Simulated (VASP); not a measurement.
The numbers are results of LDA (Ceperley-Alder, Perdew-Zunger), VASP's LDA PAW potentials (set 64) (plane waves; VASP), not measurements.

The input files of a VASP run:

**KPOINTS**
```
Automatic
0
Gamma
 6 6 4
```

POSCAR:
```
ZrS2
1
    3.6099200792     0.0000000000     0.0000000000
   -1.8049600396     3.1262825155    -0.0000000000
    0.0000000000     0.0000000000     5.6397574145
Zr S
1 2
Direct
  0.0000000000   0.0000000000   0.0000000000
  0.3333330000   0.6666670000   0.2559666949
  0.6666670000   0.3333330000   0.7440333051
```

INCAR:
```
LCHARG = F
SIGMA = 0.05   ! width (eV)
LREAL = F
SYSTEM = ZrS2
ISMEAR = 0   ! Gaussian
ISIF = 3
LASPH = T
IBRION = 2   ! conjugate gradients
PREC = Accurate
LMAXMIX = 4
EDIFF = 1E-6   ! SCF stop (eV)
LWAVE = F
NSW = 60
ENCUT = 480
ALGO = Normal
EDIFFG = -0.02
NELM = 100   ! most electronic steps
```

POTCAR, in this order: Zr_sv S (LDA.64 set). Program: vasp_std.

What VASP printed:

OUTCAR:
```
 ion  position               nearest neighbor table
   1  0.000  0.000  0.000-   2 2.54   3 2.54   3 2.54   2 2.54   3 2.54   2 2.54
   2  0.333  0.667  0.256-   1 2.54   1 2.54   1 2.54
   3  0.667  0.333  0.744-   1 2.54   1 2.54   1 2.54
  LATTYP: Found a hexagonal cell.
 ALAT       =     3.6099200792
 C/A-ratio  =     1.5622942588
 Subroutine PRICEL returns:
 Original cell was already a primitive cell.
 Subroutine GETGRP returns: Found 12 space group operations
The static configuration has the point symmetry D_3d.
The dynamic configuration has the point symmetry D_3d.
 Subroutine INISYM returns: Found 12 space group operations
 Subroutine IBZKPT returns following result:
 Found     24 irreducible k-points:

 Following reciprocal coordinates:
            Coordinates               Weight
  0.000000  0.000000  0.000000      1.000000
  0.166667  0.000000  0.000000      6.000000
  0.333333  0.000000  0.000000      6.000000
  0.500000  0.000000  0.000000      3.000000
  0.166667  0.166667  0.000000      6.000000
  0.333333  0.166667  0.000000     12.000000
  0.333333  0.333333  0.000000      2.000000
  0.000000  0.000000  0.250000      2.000000
  0.166667  0.000000  0.250000      6.000000
  0.000000  0.166667  0.250000      6.000000
  0.333333  0.000000  0.250000      6.000000
  0.000000  0.333333  0.250000      6.000000
  0.500000  0.000000  0.250000      6.000000
  0.166667  0.166667  0.250000     12.000000
  0.333333  0.166667  0.250000     12.000000
 -0.166667  0.500000  0.250000     12.000000
  0.333333  0.333333  0.250000      4.000000
  0.000000  0.000000  0.500000      1.000000
  0.166667  0.000000  0.500000      6.000000
  0.333333  0.000000  0.500000      6.000000
  0.500000  0.000000  0.500000      3.000000
  0.166667  0.166667  0.500000      6.000000
  0.333333  0.166667  0.500000     12.000000
  0.333333  0.333333  0.500000      2.000000
   k-points           NKPTS =     24   k-points in BZ     NKDIM =     24   number of bands    NBANDS=     16
   number of dos      NEDOS =    301   number of ions     NIONS =      3
   total plane-waves  NPLWV =  31360
   dimension x,y,z NGX =    28 NGY =   28 NGZ =   40
   dimension x,y,z NGXF=    56 NGYF=   56 NGZF=   80
   ions per type =               1   2
   PREC   = accura    normal or accurate (medium, high low for compatibility)
   ISTART =      0    job   : 0-new  1-cont  2-samecut
   ICHARG =      2    charge: 1-file 2-atom 10-const
   ISPIN  =      1    spin polarized calculation?
   LNONCOLLINEAR =      F non collinear calculations
   LSORBIT =      F    spin-orbit coupling
   INIWAV =      1    electr: 0-lowe 1-rand  2-diag
   ENCUT  =  480.0 eV  35.28 Ry    5.94 a.u.   6.45  6.45 10.07*2*pi/ulx,y,z
   NELM   =    100;   NELMIN=  2; NELMDL= -5     # of ELM steps
   EDIFF  = 0.1E-05   stopping-criterion for ELM
   LREAL  =      F    real-space projection
   NLSPLINE    = F    spline interpolate recip. space projectors
   LMAXMIX     =    4 max onsite mixed and CHGCAR
   VOSKOWN=      0    Vosko Wilk Nusair interpolation
   EDIFFG = -.2E-01   stopping-criterion for IOM
   NSW    =     60    number of steps for IOM
   NBLOCK =      1;   KBLOCK =     60    inner block; outer block
   IBRION =      2    ionic relax: 0-MD 1-quasi-New 2-CG
   NFREE  =      1    steps in history (QN), initial steepest desc. (CG)
   ISIF   =      3    stress and relaxation
   ISYM   =      2    0-nonsym 1-usesym 2-fastsym
   TEIN   =    0.0    initial temperature
   TEBEG  =    0.0;   TEEND  =   0.0 temperature during run
   SMASS  =  -3.00    Nose mass-parameter (am)
   PSTRESS=    0.0 pullay stress
   NELECT =      24.0000    total number of electrons
   EFERMI =   0.00;   METHOD = LEGACY
...
```

**OSZICAR**
```
       N       E                     dE             d eps       ncg     rms          rms(c)
DAV:   1     0.162023417458E+03    0.16202E+03   -0.11739E+04   768   0.131E+03
DAV:   2    -0.164646642095E+02   -0.17849E+03   -0.17589E+03  1032   0.312E+02
DAV:   3    -0.251376941335E+02   -0.86730E+01   -0.86628E+01  1272   0.649E+01
DAV:   4    -0.253501000590E+02   -0.21241E+00   -0.21238E+00  1104   0.848E+00
DAV:   5    -0.253545269035E+02   -0.44268E-02   -0.44268E-02  1200   0.105E+00    0.182E+01
DAV:   6    -0.234821813695E+02    0.18723E+01   -0.79134E+00   896   0.159E+01    0.892E+00
DAV:   7    -0.233914428621E+02    0.90739E-01   -0.63988E-01  1160   0.481E+00    0.375E+00
DAV:   8    -0.233855220124E+02    0.59208E-02   -0.73849E-02  1072   0.177E+00    0.731E-01
DAV:   9    -0.233842645044E+02    0.12575E-02   -0.88023E-03  1016   0.697E-01    0.396E-01
DAV:  10    -0.233843056966E+02   -0.41192E-04   -0.16749E-03  1168   0.314E-01    0.203E-01
DAV:  11    -0.233842614144E+02    0.44282E-04   -0.14625E-04   992   0.921E-02    0.513E-02
DAV:  12    -0.233842640833E+02   -0.26689E-05   -0.24184E-05   992   0.329E-02    0.211E-02
DAV:  13    -0.233842631817E+02    0.90162E-06   -0.38067E-06   840   0.107E-02
   1 F= -.23384263E+02 E0= -.23384263E+02  d E =-.233843E+02
       N       E                     dE             d eps       ncg     rms          rms(c)
DAV:   1    -0.233872030986E+02   -0.29390E-02   -0.10623E-01   776   0.302E+00    0.555E-01
DAV:   2    -0.233850945481E+02    0.21086E-02   -0.71057E-03   912   0.726E-01    0.187E-01
DAV:   3    -0.233844952117E+02    0.59934E-03   -0.19551E-03  1048   0.367E-01    0.738E-02
DAV:   4    -0.233845111865E+02   -0.15975E-04   -0.22602E-04  1240   0.899E-02    0.522E-02
DAV:   5    -0.233845286138E+02   -0.17427E-04   -0.32622E-05  1352   0.322E-02    0.218E-02
DAV:   6    -0.233845342673E+02   -0.56535E-05   -0.20221E-05  1232   0.279E-02    0.550E-03
DAV:   7    -0.233845344038E+02   -0.13650E-06   -0.62897E-07   616   0.697E-03
   2 F= -.23384534E+02 E0= -.23384534E+02  d E =-.271222E-03
       N       E                     dE             d eps       ncg     rms          rms(c)
DAV:   1    -0.233846604122E+02   -0.12614E-03   -0.42535E-03   800   0.603E-01    0.111E-01
DAV:   2    -0.233845755544E+02    0.84858E-04   -0.28574E-04   912   0.146E-01    0.376E-02
DAV:   3    -0.233845512548E+02    0.24300E-04   -0.78475E-05  1032   0.738E-02    0.147E-02
DAV:   4    -0.233845518867E+02   -0.63192E-06   -0.92693E-06  1152   0.181E-02
   3 F= -.23384552E+02 E0= -.23384552E+02  d E =-.288705E-03
       N       E                     dE             d eps       ncg     rms          rms(c)
DAV:   1    -0.233853103843E+02   -0.75913E-03   -0.40544E-02   784   0.167E+00    0.144E-01
DAV:   2    -0.233847911554E+02    0.51923E-03   -0.31082E-03   960   0.343E-01    0.812E-02
DAV:   3    -0.233847182403E+02    0.72915E-04   -0.25349E-04  1024   0.111E-01    0.416E-02
DAV:   4    -0.233846934347E+02    0.24806E-04   -0.37981E-05  1176   0.441E-02    0.195E-02
DAV:   5    -0.233846903154E+02    0.31193E-05   -0.84761E-06  1104   0.199E-02    0.684E-03
DAV:   6    -0.233846902878E+02    0.27598E-07   -0.42876E-07   528   0.533E-03
   4 F= -.23384690E+02 E0= -.23384690E+02  d E =-.138401E-03
```

### OUTCAR
```
------------------------ aborting loop because EDIFF is reached ----------------------------------------
  FORCE on cell =-STRESS in cart. coord.  units (eV):
  Direction    XX          YY          ZZ          XY          YZ          ZX
  --------------------------------------------------------------------------------------
  Total        0.0059277      0.0059277     -0.0362517     -0.0000000     -0.0000000     -0.0000000
  in kB        0.1496836      0.1496836     -0.9154109     -0.0000000     -0.0000000     -0.0000000
  external PRESSURE =      -0.2053479 kB  Pullay stress =       0.0000000 kB
  volume of cell :       63.45
      direct lattice vectors                 reciprocal lattice vectors
     3.600000119  0.000000000 -0.000000000     0.277777769  0.160375068  0.000000000
    -1.800000059  3.117691578  0.000000000    -0.000000000  0.320750137  0.000000000
     0.000000000  0.000000000  5.653100598     0.000000000  0.000000000  0.176894075
 POSITION                                       TOTAL-FORCE (eV/Angst)
 -----------------------------------------------------------------------------------
      3.60000      0.00000     -0.00000         0.000000      0.000000     -0.000000
     -0.00000      2.07846      1.45007        -0.000000     -0.000000     -0.000685
      1.80000      1.03923      4.20303        -0.000000      0.000000      0.000685
 -----------------------------------------------------------------------------------
    total drift:                                0.000000      0.000000     -0.000000
  FREE ENERGIE OF THE ION-ELECTRON SYSTEM (eV)
  ---------------------------------------------------
  free  energy   TOTEN  =       -23.3846902878 eV

  energy  without entropy=      -23.3846902878  energy(sigma->0) =      -23.38469029

 reached required accuracy - stopping structural energy minimisation
```
(Selected blocks of OUTCAR.)

### CONTCAR
```
ZrS2
   1.00000000000000
     3.6000001189095996    0.0000000000000000   -0.0000000000000000
    -1.8000000594547998    3.1176915777085092    0.0000000000000000
     0.0000000000000000    0.0000000000000000    5.6531005982168914
  Zr              S
     1     2
Direct
     1.0000000000000000    0.0000000000000000    0.0000000000000000
     0.3333330000000032    0.6666669999999968    0.2565088986698365
     0.6666669999999968    0.3333330000000032    0.7434911013301636
```

### OUTCAR
```
 val. band max:        5.4970419664   @ k =   0.0000   0.0000   0.0000

 cond. band min:       5.9626564707   @ k =   0.5000   0.0000   0.5000


 Fermi energy:         5.7508539168

 k-point     1 :       0.0000    0.0000    0.0000
  band No.  band energies     occupation
      1     -43.2780      2.00000
      2     -21.5413      2.00000
      3     -21.3569      2.00000
      4     -21.3569      2.00000
      5      -7.6553      2.00000
      6      -5.8771      2.00000
      7       0.4172      2.00000
      8       2.3978      2.00000
      9       2.3978      2.00000
     10       5.2563      2.00000
     11       5.2563      2.00000
     12       5.4970      2.00000
     13       6.7793      0.00000
     14       6.7793      0.00000
     15       7.4776      0.00000
     16      10.1465      0.00000

 k-point     2 :       0.1667    0.0000    0.0000
  band No.  band energies     occupation
      1     -43.2715      2.00000
      2     -21.5227      2.00000
      3     -21.4420      2.00000
      4     -21.3750      2.00000
      5      -7.3479      2.00000
      6      -5.9671      2.00000
      7       0.8309      2.00000
      8       2.1844      2.00000
      9       2.5689      2.00000
     10       3.6670      2.00000
     11       4.5753      2.00000
     12       5.2662      2.00000
     13       6.7755      0.00000
     14       7.5371      0.00000
     15       7.8289      0.00000
     16       9.9410      0.00000

 k-point     3 :       0.3333    0.0000    0.0000
  band No.  band energies     occupation
      1     -43.2586      2.00000
      2     -21.6085      2.00000
      3     -21.4840      2.00000
      4     -21.4110      2.00000
      5      -6.6921      2.00000
      6      -6.1054      2.00000
      7       1.4036      2.00000
      8       1.8278      2.00000
      9       2.4492      2.00000
     10       2.7634      2.00000
     11       4.0268      2.00000
     12       4.0786      2.00000
     13       6.3765      0.00000
...
```

The compound is ZrS2 in the 1T layered structure. This run relaxes it. Symmetry was kept, so distortions that lower it aren't found. The start is the result of an earlier pass.
